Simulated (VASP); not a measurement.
```xyz
2
Lattice="0.0000 2.0650 2.0650 2.0650 0.0000 2.0650 2.0650 2.0650 0.0000" Properties=species:S:1:pos:R:3 pbc="T T T"
N      2.0650     2.0650     2.0650
W      0.0000     0.0000     0.0000
```

The numbers are results of PBE GGA, VASP's PBE PAW potentials (set 64) (plane waves; VASP), not measurements. Numerical set-up: 500 eV cut-off, 10×10×10 Γ-centred mesh, Gaussian smearing of 0.050 eV, potentials N W_sv.

Energy and stress use the plane-wave basis of the starting cell.

**Question.** The ions, cell shape and volume are relaxed. Predict the relaxed structure.

**Answer.** 
```xyz
2
Lattice="0.0000 2.1777 2.1777 2.1777 0.0000 2.1777 2.1777 2.1777 0.0000" Properties=species:S:1:pos:R:3 pbc="T T T"
N      2.1777     2.1777     2.1777
W      0.0000     0.0000     0.0000
```
Space group Fm-3m (225), at a tolerance of 0.03 Å.

**Question.** How do energy and volume change from the first to the last step?

**Answer.** The energy (σ→0) changes by -338.7 meV/atom and the volume by +17.3 %, in 5 ionic steps.

The structure comes from a measured WN entry (Fm-3m) of the Crystallography Open Database, whose conditions weren't checked. This run relaxes it. Symmetry was kept, so distortions that lower it aren't found. The electron count is odd and the run is not spin-polarised, which forces a metal. VASP warned that the highest band is occupied, so more bands are needed.
